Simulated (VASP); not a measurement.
VASP ran on this input.

File KPOINTS:
```
K-points
0
gamma
  9 9 9
0 0 0
```

**INCAR**
```
AGGAC  =  0.0
ALGO  =  Normal
EDIFF  =  1E-6
EDIFFG  =  -0.01
ENCUT  =  520
GGA  =  ML
IBRION  =  2
ISIF  =  3
ISMEAR  =  1
LASPH  =  .TRUE.
LCHARG  =  .FALSE.
LMAXMIX  =  6
LREAL  =  .FALSE.
LUSE_VDW  =  .TRUE.
LWAVE  =  .FALSE.
NELM  =  100
NSW  =  60
PREC  =  Accurate
SIGMA  =  0.1
SYSTEM  =  HgSe
ZAB_VDW  =  -1.8867
```

**POSCAR**
```
HgSe
1
    0.0000000000     3.2451875936     3.2451875936
    3.2451875936     0.0000000000     3.2451875936
    3.2451875936     3.2451875936     0.0000000000
Hg Se
1 1
Direct
  1.0000000000   0.0000000000   0.0000000000
  0.2500000000   0.2500000000   0.2500000000
```

POTCAR, in this order: Hg Se (PBE.64 set). Program: vasp_std.

Q: Write an equivalent input for Quantum ESPRESSO's pw.x.

A: One equivalent input (not run):
```
&CONTROL
  calculation = 'vc-relax'
  pseudo_dir = './pseudo'
  outdir = './out'
  tprnfor = .true.
  tstress = .true.
  nstep = 60
  forc_conv_thr = 0.00039
/
&SYSTEM
  ibrav = 0
  nat = 2
  ntyp = 2
  ecutwfc = 86
  occupations = 'smearing'
  smearing = 'methfessel-paxton'
  degauss = 0.00735
  input_dft = 'vdw-df2'
/
&ELECTRONS
  conv_thr = 7.3e-08
  electron_maxstep = 100
/
&IONS
/
&CELL
/
ATOMIC_SPECIES
  Hg 200.592 Hg.upf
  Se 78.971 Se.upf
CELL_PARAMETERS angstrom
     0.0000000    3.2451876    3.2451876
     3.2451876    0.0000000    3.2451876
     3.2451876    3.2451876    0.0000000
ATOMIC_POSITIONS crystal
  Hg   1.0000000  0.0000000  0.0000000
  Se   0.2500000  0.2500000  0.2500000
K_POINTS automatic
  9 9 9 0 0 0
```
What does not carry over: the potentials are each code's own (VASP's PAW set, PseudoDojo norm-conserving files in pw.x), so ENCUT and ecutwfc are chosen apart and not converted; conv_thr bounds pw.x's estimated SCF error, while EDIFF bounds the energy change between steps; forc_conv_thr acts on force components and is met together with etot_conv_thr.

The compound is HgSe in the zinc blende structure. This run relaxes it. Symmetry was kept, so distortions that lower it aren't found. The start is the result of an earlier pass.
